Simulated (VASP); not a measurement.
These are LDA (Ceperley-Alder, Perdew-Zunger), VASP's LDA PAW potentials (set 64) (plane waves; VASP) values and carry that method's errors.

A VASP calculation is set up with these files.

### POSCAR
```
CeAs
1
    0.0000000000     2.9116679020     2.9116679020
    2.9116679020     0.0000000000     2.9116679020
    2.9116679020     2.9116679020     0.0000000000
Ce As
1 1
Direct
  0.5000000000   0.5000000000   0.5000000000
  0.0000000000   0.0000000000   0.0000000000
```

### INCAR
```
SYSTEM  =  CeAs
PREC  =  Accurate; ENCUT  =  400; LREAL  =  .FALSE.
LASPH  =  .TRUE.
EDIFF  =  1E-7; NELM  =  100; ALGO  =  Normal
LMAXMIX  =  6
ISMEAR  =  -5
ISIF  =  2
LWAVE  =  .FALSE.; LCHARG  =  .TRUE.; LORBIT  =  11
NEDOS  =  601
```

KPOINTS:
```
Automatic mesh
0
Gamma
12 12 12
0 0 0
```

POTCAR, in this order: Ce As (LDA.64 set). Program: vasp_std.

What VASP printed:

File OSZICAR:
```
       N       E                     dE             d eps       ncg     rms          rms(c)
DAV:   1     0.120695890138E+03    0.12070E+03   -0.60814E+03  1728   0.119E+03
DAV:   2    -0.499633000033E+01   -0.12569E+03   -0.12334E+03  2448   0.230E+02
DAV:   3    -0.148670920856E+02   -0.98708E+01   -0.96175E+01  2088   0.813E+01
DAV:   4    -0.154945299606E+02   -0.62744E+00   -0.60885E+00  3196   0.189E+01
DAV:   5    -0.155205835154E+02   -0.26054E-01   -0.25713E-01  2416   0.310E+00    0.323E+02
DAV:   6    -0.158241171751E+02   -0.30353E+00   -0.19172E+01  2572   0.253E+01    0.214E+01
DAV:   7    -0.182862624952E+02   -0.24621E+01   -0.76300E+01  2740   0.785E+01    0.292E+02
DAV:   8    -0.185229755416E+02   -0.23671E+00   -0.46156E+00  2520   0.185E+01    0.202E+02
DAV:   9    -0.161771552407E+02    0.23458E+01   -0.24686E+00  2660   0.127E+01    0.104E+02
DAV:  10    -0.152410879642E+02    0.93607E+00   -0.16664E+00  2696   0.954E+00    0.410E+01
DAV:  11    -0.151800348286E+02    0.61053E-01   -0.89639E-02  3380   0.172E+00    0.521E+01
DAV:  12    -0.149323706270E+02    0.24766E+00   -0.11477E+00  2644   0.708E+00    0.861E+00
DAV:  13    -0.149425245098E+02   -0.10154E-01   -0.43229E-02  3028   0.112E+00    0.161E+01
DAV:  14    -0.149244857668E+02    0.18039E-01   -0.14703E-01  2724   0.251E+00    0.237E+00
DAV:  15    -0.149251972907E+02   -0.71152E-03   -0.57231E-03  3240   0.440E-01    0.535E+00
DAV:  16    -0.149245003851E+02    0.69691E-03   -0.38466E-03  2724   0.317E-01    0.934E-01
DAV:  17    -0.149245218868E+02   -0.21502E-04   -0.44923E-04  2812   0.162E-01    0.651E-01
DAV:  18    -0.149244788487E+02    0.43038E-04   -0.15444E-04  2808   0.777E-02    0.138E-01
DAV:  19    -0.149244708077E+02    0.80410E-05   -0.91126E-05  2844   0.598E-02    0.128E-01
DAV:  20    -0.149244713867E+02   -0.57904E-06   -0.61900E-06  2872   0.182E-02    0.160E-02
DAV:  21    -0.149244710668E+02    0.31995E-06   -0.97794E-07  2568   0.761E-03    0.658E-02
DAV:  22    -0.149244710710E+02   -0.42937E-08   -0.11000E-06  2596   0.745E-03    0.314E-03
DAV:  23    -0.149244711029E+02   -0.31844E-07   -0.30357E-08  1696   0.119E-03
   1 F= -.14924471E+02 E0= -.14924471E+02  d E =0.000000E+00
```

### OUTCAR
```
------------------------ aborting loop because EDIFF is reached ----------------------------------------
  FORCE on cell =-STRESS in cart. coord.  units (eV):
  Direction    XX          YY          ZZ          XY          YZ          ZX
  --------------------------------------------------------------------------------------
  Total        0.0032304      0.0032304      0.0032304     -0.0000000     -0.0000000      0.0000000
  in kB        0.1048372      0.1048372      0.1048372     -0.0000000     -0.0000000      0.0000000
  external PRESSURE =       0.1048372 kB  Pullay stress =       0.0000000 kB
  volume of cell :       49.37
      direct lattice vectors                 reciprocal lattice vectors
     0.000000000  2.911667902  2.911667902    -0.171722881  0.171722881  0.171722881
     2.911667902  0.000000000  2.911667902     0.171722881 -0.171722881  0.171722881
     2.911667902  2.911667902  0.000000000     0.171722881  0.171722881 -0.171722881
  FREE ENERGIE OF THE ION-ELECTRON SYSTEM (eV)
  ---------------------------------------------------
  free  energy   TOTEN  =       -14.9244711029 eV

  energy  without entropy=      -14.9244711029  energy(sigma->0) =      -14.92447110

 total charge

# of ion       s       p       d       f       tot
--------------------------------------------------
    1        2.012   5.720   0.933   0.980   9.644
    2        1.233   1.646   0.025   0.000   2.904
--------------------------------------------------
tot          3.245   7.366   0.958   0.980  12.548
```
(Selected blocks of OUTCAR.)

For a metal the tetrahedron method with Blöchl corrections gives inexact stress and forces.

The structure comes from a computed database's CeAs entry (Fm-3m); how it stands against other phases isn't given here. It was relaxed first, which changed the volume by -12 %. The run is not spin-polarised, so no magnetic state was tried. The electron count is odd and the run is not spin-polarised, which forces a metal.
